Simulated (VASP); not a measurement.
Given:

```
Ru
1.0
    1.34486    -2.32936     0.00000
    1.34486     2.32936     0.00000
    0.00000     0.00000     4.24213
Ru
2
Direct
  0.33333   0.66667   0.25000
  0.66667   0.33333   0.75000
```

The numbers are results of PBEsol GGA, VASP's PBE PAW potentials (set 64) (plane waves; VASP), not measurements. Settings: 480 eV cut-off, 18×18×10 Γ-centred mesh, first-order Methfessel-Paxton smearing of 0.10 eV, potentials Ru_pv.

Each row applies one change to this cell, which was relaxed at other settings and keeps the small stress of the first row; at a fixed cut-off the stress holds a Pulay part, so it need not integrate to ΔE exactly. Stress is in GPa, positive when the cell is compressed.

| change | ΔE (meV/atom) | σxx | σyy | σzz | largest shear component, with its sign (GPa) | largest force (eV/Å) |
|---|---|---|---|---|---|---|
| none | 0.0 | 0.30 | 0.30 | 1.60 | 0.00 | 0.000 |
| atom 2 (Ru) moved by 0.020 Å along x | 0.8 | 0.30 | 0.31 | 1.64 | -0.35 | 0.156 |
| atom 2 (Ru) moved by -0.020 Å along x | 0.8 | 0.30 | 0.31 | 1.64 | 0.35 | 0.156 |
| atom 2 (Ru) moved by 0.040 Å along x | 3.1 | 0.31 | 0.37 | 1.78 | -0.74 | 0.310 |
| atom 2 (Ru) moved by -0.040 Å along x | 3.1 | 0.31 | 0.37 | 1.78 | 0.74 | 0.310 |
| atom 2 (Ru) moved by 0.070 Å along x | 9.4 | 0.36 | 0.52 | 2.12 | -1.40 | 0.534 |
| atom 2 (Ru) moved by -0.070 Å along x | 9.4 | 0.36 | 0.52 | 2.12 | 1.40 | 0.534 |
| atom 2 (Ru) moved by 0.100 Å along x | 19.1 | 0.50 | 0.68 | 2.64 | -1.99 | 0.763 |
| atom 2 (Ru) moved by -0.100 Å along x | 19.1 | 0.50 | 0.68 | 2.64 | 1.99 | 0.763 |
| atom 2 (Ru) moved by 0.140 Å along x | 37.4 | 0.70 | 0.96 | 3.70 | -2.73 | 1.064 |
| atom 2 (Ru) moved by -0.140 Å along x | 37.4 | 0.70 | 0.96 | 3.70 | 2.73 | 1.064 |
| atom 2 (Ru) moved by 0.180 Å along x | 61.4 | 0.82 | 1.28 | 5.28 | -3.53 | 1.339 |
| atom 2 (Ru) moved by -0.180 Å along x | 61.4 | 0.82 | 1.28 | 5.28 | 3.53 | 1.339 |

Failed runs are left out, and for metals the shear rows, which the mesh's noise covers.

The compound is Ru in the hcp structure.
